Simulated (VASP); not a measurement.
Data:

```
CELL_PARAMETERS angstrom
      4.43524     0.00000     0.00000
      0.00000     4.43524     0.00000
      0.00000     0.00000     2.95147
ATOMIC_POSITIONS crystal
  Mg 0.00000 0.00000 0.00000
  Mg 0.50000 0.50000 0.50000
  F  0.30138 0.30138 0.00000
  F  0.80138 0.19862 0.50000
  F  0.19862 0.80138 0.50000
  F  0.69862 0.69862 0.00000
```

Calculation: PBE GGA, VASP's PBE PAW potentials (set 64) (plane waves; VASP 6.6.1). Run with 620 eV cut-off, 5×5×8 Γ-centred mesh, Gaussian smearing of 0.050 eV, potentials Mg F.

Energy and stress use the plane-wave basis of the starting cell.

Question: The ions, cell shape and volume at an external pressure of 30.0 GPa are relaxed. What does this cell relax into?

Answer: 
```
CELL_PARAMETERS angstrom
      4.35498     0.00000     0.00000
      0.00000     4.35498     0.00000
      0.00000     0.00000     2.90494
ATOMIC_POSITIONS crystal
  Mg 0.00000 0.00000 0.00000
  Mg 0.50000 0.50000 0.50000
  F  0.30094 0.30094 0.00000
  F  0.80094 0.19906 0.50000
  F  0.19906 0.80094 0.50000
  F  0.69906 0.69906 0.00000
```
Space group P4_2/mnm (136), at a tolerance of 0.03 Å.

Question: How do energy and volume change from the first to the last step?

Answer: The energy (σ→0) changes by +76.6 meV/atom and the volume by -5.1 %, in 5 ionic steps.

```
step  E(σ→0) (eV)  max force (eV/Å)  pressure (GPa)  volume (Å³)
----  -----------  ----------------  --------------  -----------
1        -31.0041             0.004           19.90        58.06
2        -30.1114             0.117           38.89        53.08
3        -30.5580             0.062           29.94        55.17
4        -30.5473             0.063           30.16        55.11
5        -30.5444             0.016           30.18        55.09
```

The compound is MgF2 in the rutile structure. This run relaxes it under an external pressure of 30 GPa. Symmetry was kept, so distortions that lower it aren't found.
